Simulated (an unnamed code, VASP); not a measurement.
# Cross-check of TiTeSe between VASP and the unnamed code

Aim: how closely do two programs agree when they are given the same cell, functional and k mesh? The cell is taken from a series of runs on this material, whose earlier steps may have relaxed, scaled, displaced or heated it; both programs get it as it stands.

Main program and level: unnamed code; plane waves, with VASP 6.6.1 beside it; PBEsol.

## (1) The structure

The cell holds 3 atoms: 1 Ti, 1 Se and 1 Te. Its edges and angles: a = 3.534 Å, b = 3.534 Å, c = 30.000 Å, α = 90.0°, β = 90.0°, γ = 120.0°. Vacuum lies along c.

As a file:

```
Ti Se Te
1.0
     3.53433    0.00000    0.00000
    -1.76716    3.06082    0.00000
     0.00000    0.00000   30.00000
Ti Se Te
1 1 1
Direct
  0.00000 0.00000 0.33689
  0.33333 0.66667 0.38514
  0.66667 0.33333 0.27464
```

## (2) VASP: zone-centre phonons, PBEsol

Second derivatives magnify differences that forces hide, and they need a tight electronic threshold.

Lines of VASP's logs that name or quote its potential files are left out.

Contents of INCAR:

```
SYSTEM = TiTeSe
PREC = Accurate
ENCUT = 500
EDIFF = 1E-08
NELM = 120
ISMEAR = 1
SIGMA = 0.2
LREAL = .FALSE.
ALGO = Normal
GGA = PS
NBANDS = 18
LASPH = .TRUE.
LORBIT = 11
LWAVE = .FALSE.
LCHARG = .FALSE.
ISIF = 2
IBRION = 8
GGA_COMPAT = .FALSE.
NELMDL = -8
KPAR = 2
```

Contents of POSCAR:

```
TiTeSe
1.0
    3.5343278311      0.0000000000      0.0000000000
   -1.7671639156      3.0608176870      0.0000000000
    0.0000000000      0.0000000000     30.0000000000
Ti Se Te
1 1 1
Direct
    0.0000000000      0.0000000000      0.3368857041
    0.3333333333      0.6666666667      0.3851397910
    0.6666666667      0.3333333333      0.2746411716
```

Contents of KPOINTS:

```
Automatic mesh
0
Gamma
15 15 1
0 0 0
```

The projector-augmented-wave data sets are Ti_sv, Se and Te (PBE family, release 64).

The run is started by

```sh
mpirun -np 2 vasp_std
```

Numbers of over 12 decimals in the logs are rounded to 6 here.

The log of the run:

```text
[banner, memory and clock lines left out]
running    2 mpi-ranks, on    1 nodes
 distrk:  each k-point on    1 cores,    2 groups
 distr:  one band on    1 cores,    1 groups

 POSCAR found type information on POSCAR TiSeTe
 POSCAR found :  3 types and       3 ions
|                                                                             |
|               ----> ADVICE to this user running VASP <----                  |
|                                                                             |
|     You enforced a specific xc type in the INCAR file but a different       |
|     [... a line on the potential file left out ...]
|     I HOPE YOU KNOW WHAT YOU ARE DOING!                                     |
|                                                                             |

 LDA part: xc-table for (Slater+PW92), standard interpolation
 POSCAR, INCAR and KPOINTS ok, starting setup
 FFT: planning ... GRIDC
 FFT: planning ... GRID_SOFT
 FFT: planning ... GRID
 WAVECAR not read
 entering main loop
       N       E                     dE             d eps       ncg     rms          rms(c)
DAV:   1     0.158513858287E+03    0.15851E+03   -0.10269E+04  1188   0.962E+02
DAV:   2     0.122507184288E+01   -0.15729E+03   -0.15361E+03  1258   0.232E+02
DAV:   3    -0.197359542539E+02   -0.20961E+02   -0.20862E+02  1752   0.778E+01
DAV:   4    -0.207637279562E+02   -0.10278E+01   -0.10239E+01  1342   0.170E+01
DAV:   5    -0.208542083703E+02   -0.90480E-01   -0.90446E-01  1540   0.398E+00
DAV:   6    -0.208551024383E+02   -0.89407E-03   -0.89401E-03  1388   0.497E-01
DAV:   7    -0.208551274084E+02   -0.24970E-04   -0.24970E-04  1488   0.748E-02
DAV:   8    -0.208551276097E+02   -0.20127E-06   -0.20129E-06  1404   0.768E-03    0.130E+01
DAV:   9    -0.200032595212E+02    0.85187E+00   -0.30648E+01  1178   0.406E+01    0.111E+01
DAV:  10    -0.189075984731E+02    0.10957E+01   -0.25475E+01  1334   0.340E+01    0.580E+00
DAV:  11    -0.184505679579E+02    0.45703E+00   -0.17814E+00  1120   0.102E+01    0.191E+00
DAV:  12    -0.184396088659E+02    0.10959E-01   -0.45439E-01  1414   0.452E+00    0.131E+00
DAV:  13    -0.184238474058E+02    0.15761E-01   -0.13197E-01  1224   0.295E+00    0.528E-01
DAV:  14    -0.184225777415E+02    0.12697E-02   -0.10665E-02  1096   0.890E-01    0.233E-01
[...]
DAV:  26    -0.184230968659E+02   -0.98712E-05   -0.47816E-07  1142   0.348E-03    0.888E-04
DAV:  27    -0.184230986363E+02   -0.17703E-05   -0.24364E-08  1192   0.946E-04    0.569E-04
DAV:  28    -0.184231006170E+02   -0.19808E-05   -0.37151E-08  1062   0.843E-04    0.380E-04
DAV:  29    -0.184231011563E+02   -0.53922E-06   -0.87739E-09  1038   0.504E-04    0.201E-04
DAV:  30    -0.184231013558E+02   -0.19959E-06   -0.89387E-10   892   0.179E-04    0.184E-04
DAV:  31    -0.184231014333E+02   -0.77443E-07    0.87955E-11   804   0.135E-04    0.579E-05
DAV:  32    -0.184231014689E+02   -0.35609E-07    0.42785E-10   778   0.590E-05    0.332E-05
DAV:  33    -0.184231014783E+02   -0.94456E-08    0.57395E-10   638   0.408E-05
   1 F= -.18423101E+02 E0= -.18423464E+02  d E =0.108677E-02
 Linear response reoptimize wavefunctions to high precision
DAV:   1    -0.184231014838E+02   -0.54383E-08    0.60244E-10   804   0.271E-05
DAV:   2    -0.184231014838E+02    0.72760E-11    0.62366E-10   618   0.109E-05
 Linear response DOF=           6
 Linear response progress:
  Degree of freedom:   1/  6
       N       E                     dE             d eps       ncg     rms          rms(c)
RMM:   1    -0.725959630293E+00   -0.72596E+00    0.11976E+01  4068   0.135E+02
RMM:   2    -0.684995117850E+00    0.40965E-01   -0.42721E-01  7157   0.526E+00    0.211E-01
RMM:   3    -0.682348337915E+00    0.26468E-02   -0.25131E-02  8119   0.115E+00    0.105E-01
RMM:   4    -0.682562588443E+00   -0.21425E-03   -0.15510E-02 10013   0.529E-01    0.330E-02
[...]
RMM:  11    -0.740189888019E+00    0.15854E-04   -0.22041E-06  2370   0.383E-03    0.174E-04
RMM:  12    -0.740191707674E+00   -0.18197E-05   -0.18345E-06  2454   0.237E-03    0.139E-04
RMM:  13    -0.740196567387E+00   -0.48597E-05   -0.14234E-06  2275   0.166E-03    0.144E-04
RMM:  14    -0.740193901511E+00    0.26659E-05   -0.12406E-06  2319   0.127E-03    0.730E-05
RMM:  15    -0.740193954190E+00   -0.52679E-07    0.47973E-08  2279   0.969E-04    0.480E-05
RMM:  16    -0.740194958905E+00   -0.10047E-05    0.98583E-07  2387   0.754E-04    0.318E-05
RMM:  17    -0.740195242832E+00   -0.28393E-06    0.10080E-06  2425   0.608E-04    0.167E-05
RMM:  18    -0.740195204590E+00    0.38242E-07    0.10224E-06  2245   0.543E-04    0.109E-05
RMM:  19    -0.740195079403E+00    0.12519E-06    0.11099E-06  2406   0.446E-04    0.391E-06
RMM:  20    -0.740195083275E+00   -0.38726E-08    0.11201E-06  2472   0.388E-04    0.919E-06
RMM:  21    -0.740195138136E+00   -0.54861E-07    0.11016E-06  2380   0.344E-04    0.858E-06
RMM:  22    -0.740195147038E+00   -0.89013E-08    0.11200E-06  2425   0.308E-04    0.937E-06
RMM:  23    -0.740195157772E+00   -0.10735E-07    0.11090E-06  2398   0.278E-04    0.139E-05
RMM:  24    -0.740195184646E+00   -0.26873E-07    0.10749E-06  2165   0.264E-04    0.795E-06
RMM:  25    -0.740195189839E+00   -0.51940E-08    0.10093E-06  2111   0.234E-04    0.141E-05
[...]
RMM:  11    -0.768635064707E-01   -0.27309E-06   -0.29256E-08 10889   0.608E-04    0.397E-05
RMM:  12    -0.768634413442E-01    0.65127E-07   -0.41968E-08 10948   0.329E-04    0.166E-05
RMM:  13    -0.768634233839E-01    0.17960E-07   -0.13056E-07 10914   0.182E-04    0.106E-05
RMM:  14    -0.768634352088E-01   -0.11825E-07   -0.85916E-08 10955   0.103E-04    0.858E-06
RMM:  15    -0.768634379515E-01   -0.27427E-08   -0.39249E-08 11040   0.600E-05    0.341E-06
 first order change of Fermi-energy   0.31848E-03
 force on displaced ion       2 direction 1 :  -4.966   0.000   0.002
 Linear response progress:
  Degree of freedom:   4/  6
       N       E                     dE             d eps       ncg     rms          rms(c)
RMM:   1    -0.126671929911E+00   -0.12667E+00    0.30744E-02  2321   0.161E+00
RMM:   2    -0.122284904351E+00    0.43870E-02   -0.47625E-03  2006   0.361E-01    0.146E-01
RMM:   3    -0.122517032283E+00   -0.23213E-03   -0.13072E-03  1833   0.259E-01    0.151E-01
RMM:   4    -0.122325554722E+00    0.19148E-03   -0.48292E-04  1875   0.181E-01    0.619E-02
RMM:   5    -0.122462938400E+00   -0.13738E-03   -0.23787E-04  2251   0.744E-02    0.166E-02
RMM:   6    -0.122470406726E+00   -0.74683E-05   -0.57282E-05  2387   0.363E-02    0.138E-02
RMM:   7    -0.122451163975E+00    0.19243E-04   -0.11082E-05  2125   0.206E-02    0.308E-03
RMM:   8    -0.122449699591E+00    0.14644E-05   -0.33404E-06  2391   0.893E-03    0.135E-03
RMM:   9    -0.122450003855E+00   -0.30426E-06    0.10475E-06  2434   0.395E-03    0.120E-03
RMM:  10    -0.122450222629E+00   -0.21877E-06   -0.35601E-07  2228   0.291E-03    0.777E-04
RMM:  11    -0.122450641601E+00   -0.41897E-06    0.19002E-06  2423   0.143E-03    0.126E-04
RMM:  12    -0.122450442447E+00    0.19915E-06   -0.17266E-07  2321   0.748E-04    0.184E-04
RMM:  13    -0.122450354977E+00    0.87469E-07   -0.85182E-08  2485   0.411E-04    0.113E-04
RMM:  14    -0.122450333635E+00    0.21342E-07   -0.17123E-07  2446   0.235E-04    0.210E-05
RMM:  15    -0.122450292267E+00    0.41368E-07   -0.54911E-08  2224   0.172E-04    0.328E-05
RMM:  16    -0.122450335646E+00   -0.43380E-07    0.12148E-07  2418   0.909E-05    0.333E-05
RMM:  17    -0.122450358925E+00   -0.23279E-07    0.84103E-08  2441   0.513E-05    0.212E-05
RMM:  18    -0.122450382483E+00   -0.23558E-07    0.57441E-08  2339   0.356E-05    0.750E-06
RMM:  19    -0.122450403245E+00   -0.20762E-07    0.43190E-08  2181   0.310E-05    0.111E-05
RMM:  20    -0.122450416046E+00   -0.12801E-07    0.30982E-08  2366   0.141E-05    0.582E-06
RMM:  21    -0.122450417745E+00   -0.16987E-08    0.13279E-08  2330   0.949E-06    0.217E-06
 first order change of Fermi-energy  -0.55819E+00
 force on displaced ion       2 direction 3 :   0.000  -0.000  -8.588
 Linear response progress:
  Degree of freedom:   5/  6
       N       E                     dE             d eps       ncg     rms          rms(c)
RMM:   1    -0.398665147348E-01   -0.39867E-01   -0.67368E-03  9696   0.937E-01
RMM:   2    -0.378919800976E-01    0.19745E-02   -0.35406E-03  8399   0.300E-01    0.694E-02
RMM:   3    -0.380422407965E-01   -0.15026E-03   -0.75667E-04  9479   0.111E-01    0.383E-02
RMM:   4    -0.380948842781E-01   -0.52643E-04   -0.13201E-04 10112   0.431E-02    0.274E-02
RMM:   5    -0.381830683506E-01   -0.88184E-04   -0.31971E-05  9022   0.280E-02    0.277E-03
RMM:   6    -0.381771691561E-01    0.58992E-05   -0.10103E-05  9836   0.122E-02    0.193E-03
RMM:   7    -0.381752072273E-01    0.19619E-05   -0.22650E-06  9704   0.631E-03    0.153E-03
RMM:   8    -0.381736577144E-01    0.15495E-05   -0.45134E-07  9838   0.325E-03    0.445E-04
RMM:   9    -0.381734108978E-01    0.24682E-06   -0.17707E-06 10792   0.155E-03    0.163E-04
RMM:  10    -0.381734373430E-01   -0.26445E-07    0.80752E-07 10929   0.698E-04    0.763E-05
RMM:  11    -0.381735363401E-01   -0.98997E-07   -0.13649E-07 10840   0.369E-04    0.250E-05
RMM:  12    -0.381735450442E-01   -0.87041E-08    0.38460E-07 10915   0.195E-04    0.126E-05
RMM:  13    -0.381735702619E-01   -0.25218E-07   -0.78352E-08 10974   0.108E-04    0.359E-06
RMM:  14    -0.381735713814E-01   -0.11195E-08    0.10133E-07 10943   0.579E-05    0.131E-06
RMM:  15    -0.381735725375E-01   -0.11561E-08   -0.35617E-08 11021   0.325E-05    0.121E-06
 first order change of Fermi-energy   0.33311E-03
 force on displaced ion       3 direction 1 :  -2.758   0.001  -0.001
 Linear response progress:
  Degree of freedom:   6/  6
       N       E                     dE             d eps       ncg     rms          rms(c)
RMM:   1    -0.883447360098E-01   -0.88345E-01    0.25918E-02  2273   0.124E+00
RMM:   2    -0.861384292972E-01    0.22063E-02   -0.50346E-03  2029   0.353E-01    0.121E-01
RMM:   3    -0.862819907628E-01   -0.14356E-03   -0.10215E-03  1974   0.193E-01    0.103E-01
RMM:   4    -0.862652629316E-01    0.16728E-04   -0.36200E-04  2004   0.138E-01    0.608E-02
RMM:   5    -0.862767630388E-01   -0.11500E-04   -0.11973E-04  2039   0.701E-02    0.470E-02
RMM:   6    -0.863281952527E-01   -0.51432E-04   -0.56053E-05  2031   0.563E-02    0.111E-02
RMM:   7    -0.863264267862E-01    0.17685E-05   -0.23482E-05  2335   0.270E-02    0.648E-03
RMM:   8    -0.863270349693E-01   -0.60818E-06   -0.93204E-06  2420   0.138E-02    0.238E-03
RMM:   9    -0.863277515165E-01   -0.71655E-06   -0.63460E-06  2431   0.589E-03    0.271E-03
RMM:  10    -0.863271978524E-01    0.55366E-06   -0.36976E-06  2475   0.310E-03    0.421E-03
RMM:  11    -0.863290746001E-01   -0.18767E-05   -0.19714E-06  2175   0.273E-03    0.149E-03
RMM:  12    -0.863305469413E-01   -0.14723E-05   -0.11769E-06  2170   0.184E-03    0.388E-04
RMM:  13    -0.863312072995E-01   -0.66036E-06   -0.67429E-07  2379   0.679E-04    0.470E-04
RMM:  14    -0.863318910200E-01   -0.68372E-06   -0.10209E-07  2291   0.402E-04    0.325E-04
RMM:  15    -0.863320170454E-01   -0.12603E-06   -0.59978E-07  2290   0.278E-04    0.105E-04
RMM:  16    -0.863321221294E-01   -0.10508E-06   -0.26311E-07  2263   0.174E-04    0.383E-05
RMM:  17    -0.863323977434E-01   -0.27561E-06   -0.27697E-07  2212   0.160E-04    0.375E-05
RMM:  18    -0.863323993792E-01   -0.16359E-08   -0.24207E-07  2348   0.688E-05    0.250E-05
RMM:  19    -0.863324227407E-01   -0.23361E-07   -0.74848E-08  2429   0.406E-05    0.122E-05
RMM:  20    -0.863324224549E-01    0.28579E-09   -0.54569E-08  2248   0.294E-05    0.711E-06
 first order change of Fermi-energy  -0.83563E+00
 force on displaced ion       3 direction 3 :   0.000   0.000  -8.408
 Linear response finished
```

Parts of OUTCAR (step 2):

```text
ion  position               nearest neighbor table
   1  0.000  0.000  0.337-   2 2.50   2 2.50   2 2.50   3 2.77   3 2.77   3 2.77
   2  0.333  0.667  0.385-   1 2.50   1 2.50   1 2.50
   3  0.667  0.333  0.275-   1 2.77   1 2.77   1 2.77

  LATTYP: Found a hexagonal cell.
 ALAT       =     3.5343278311
 C/A-ratio  =     8.4881769416

 Subroutine GETGRP returns: Found  6 space group operations
 (whereof  6 operations were pure point group operations)

The static configuration has the point symmetry C_3v.

 Found     27 irreducible k-points:

   k-points           NKPTS =     27   k-points in BZ     NKDIM =     27   number of bands    NBANDS=     18

   dimension x,y,z NGX =    28 NGY =   28 NGZ =  224
   dimension x,y,z NGXF=    56 NGYF=   56 NGZF=  448

   ENCUT  =  500.0 eV  36.75 Ry    6.06 a.u.   6.44  6.44 54.70*2*pi/ulx,y,z

   NELECT =      24.0000    total number of electrons

 k-points in reciprocal lattice and weights: Automatic mesh
   0.00000000  0.00000000  0.00000000       0.004
   0.06666667  0.00000000  0.00000000       0.027
   0.13333333 -0.00000000  0.00000000       0.027
   0.20000000  0.00000000  0.00000000       0.027
   0.26666667 -0.00000000  0.00000000       0.027
   0.33333333 -0.00000000  0.00000000       0.027
   0.40000000 -0.00000000  0.00000000       0.027
   0.46666667  0.00000000  0.00000000       0.027
   0.06666667  0.06666667  0.00000000       0.027
[...]
0.33333333  0.26666667  0.00000000       0.053
   0.33333333  0.33333333  0.00000000       0.009

 average (electrostatic) potential at core
       1 -83.7064       2 -60.4663       3 -96.4372

  Total        0.5243451      0.5243451      0.0707666     -0.0000000      0.0000000      0.0000000
  in kB        2.5885841      2.5885841      0.3493600     -0.0000000      0.0000000      0.0000000
  external PRESSURE =       1.8421760 kB  Pullay stress =       0.0000000 kB

  energy-cutoff  :      500.00
  volume of cell :      324.54
      direct lattice vectors                 reciprocal lattice vectors
     3.534327831  0.000000000  0.000000000     0.282939231  0.163355041  0.000000000
    -1.767163916  3.060817687  0.000000000     0.000000000  0.326710083  0.000000000
     0.000000000  0.000000000 30.000000000     0.000000000  0.000000000  0.033333333

 POSITION                                       TOTAL-FORCE (eV/Angst)
 -----------------------------------------------------------------------------------
      0.00000      0.00000     10.10657         0.000000     -0.000000     -0.002669
     -0.00000      2.04055     11.55419        -0.000000      0.000000      0.026398
      1.76716      1.02027      8.23924         0.000000      0.000000     -0.023729
 -----------------------------------------------------------------------------------
    total drift:                                0.000000     -0.000000      0.000257

 Eigenvectors and eigenvalues of the dynamical matrix
 ----------------------------------------------------

   1 f  =    9.724547 THz    61.101132 2PiTHz  324.375977 cm-1    40.217477 meV
             X         Y         Z           dx          dy          dz
      0.000000  0.000000 10.106571    -0.000000   -0.000000    0.891303
     -0.000000  2.040545 11.554194    -0.000000   -0.000000   -0.380553
      1.767164  1.020273  8.239235     0.000000    0.000000   -0.246491

   2 f  =    6.333231 THz    39.792863 2PiTHz  211.253843 cm-1    26.192127 meV
             X         Y         Z           dx          dy          dz
      0.000000  0.000000 10.106571     0.746752   -0.389078   -0.000000
     -0.000000  2.040545 11.554194    -0.470455    0.245120    0.000000
      1.767164  1.020273  8.239235    -0.086753    0.045201    0.000000

   3 f  =    6.333231 THz    39.792863 2PiTHz  211.253843 cm-1    26.192127 meV
             X         Y         Z           dx          dy          dz
      0.000000  0.000000 10.106571    -0.389078   -0.746752   -0.000000
     -0.000000  2.040545 11.554194     0.245120    0.470455    0.000000
      1.767164  1.020273  8.239235     0.045201    0.086753   -0.000000

   4 f  =    4.864085 THz    30.561949 2PiTHz  162.248419 cm-1    20.116231 meV
             X         Y         Z           dx          dy          dz
      0.000000  0.000000 10.106571    -0.000000   -0.000000   -0.132121
     -0.000000  2.040545 11.554194    -0.000000    0.000000   -0.738037
      1.767164  1.020273  8.239235     0.000000   -0.000000    0.661699

   5 f  =    3.164675 THz    19.884237 2PiTHz  105.562183 cm-1    13.088037 meV
             X         Y         Z           dx          dy          dz
      0.000000  0.000000 10.106571    -0.284758    0.148379   -0.000000
     -0.000000  2.040545 11.554194    -0.566358    0.295112   -0.000000
      1.767164  1.020273  8.239235     0.620174   -0.323155   -0.000000

   6 f  =    3.164675 THz    19.884237 2PiTHz  105.562183 cm-1    13.088037 meV
             X         Y         Z           dx          dy          dz
      0.000000  0.000000 10.106571     0.148379    0.284758   -0.000000
     -0.000000  2.040545 11.554194     0.295112    0.566358   -0.000000
      1.767164  1.020273  8.239235    -0.323155   -0.620174   -0.000000

   7 f/i=    0.001117 THz     0.007018 2PiTHz    0.037257 cm-1     0.004619 meV
             X         Y         Z           dx          dy          dz
      0.000000  0.000000 10.106571    -0.000000    0.000000    0.433731
     -0.000000  2.040545 11.554194    -0.000000    0.000000    0.557208
      1.767164  1.020273  8.239235    -0.000000    0.000000    0.708094

   8 f/i=    0.003085 THz     0.019381 2PiTHz    0.102891 cm-1     0.012757 meV
             X         Y         Z           dx          dy          dz
      0.000000  0.000000 10.106571     0.029081   -0.432471    0.000000
     -0.000000  2.040545 11.554194     0.037399   -0.556182    0.000000
      1.767164  1.020273  8.239235     0.047507   -0.706491    0.000000

   9 f/i=    0.003085 THz     0.019381 2PiTHz    0.102891 cm-1     0.012757 meV
             X         Y         Z           dx          dy          dz
      0.000000  0.000000 10.106571     0.432471    0.029081    0.000000
     -0.000000  2.040545 11.554194     0.556182    0.037399    0.000000
      1.767164  1.020273  8.239235     0.706491    0.047507    0.000000

 ELASTIC MODULI CONTR FROM IONIC RELAXATION (kBar)
 Direction    XX          YY          ZZ          XY          YZ          ZX
 --------------------------------------------------------------------------------
 XX         -84.1153    -56.0672   -130.6143      0.0000     40.4514     -0.0000
 YY         -56.0672    -84.1153   -130.6143      0.0000    -40.4514      0.0000
 ZZ        -130.6143   -130.6143   -261.5674      0.0000      0.0000     -0.0000
 XY           0.0000      0.0000      0.0000    -14.0240      0.0000     36.6075
 YZ          40.4514    -40.4514      0.0000      0.0000   -126.6535      0.0000
 ZX          -0.0000      0.0000     -0.0000     36.6075      0.0000   -100.0257
 --------------------------------------------------------------------------------
```

This run has no spin polarisation, so a moment on Ti, if there is one, isn't seen.

[end of part 1 of 2]

[Lines on the potential files, build, host, timing and source positions are cut from VASP's logs without a mark.]

[Logs are printed without paths, hosts, clocks, repeated set-up lines and the standing remarks that a program may print on its own settings, such as how far it seeks lower states.]

[Hosts, paths, dates, database ids (printed as entryN), source tags and the programs' standing remarks are cut or masked in the printed files.]

[VASP runs that did not converge can be left out without a line of their own.]
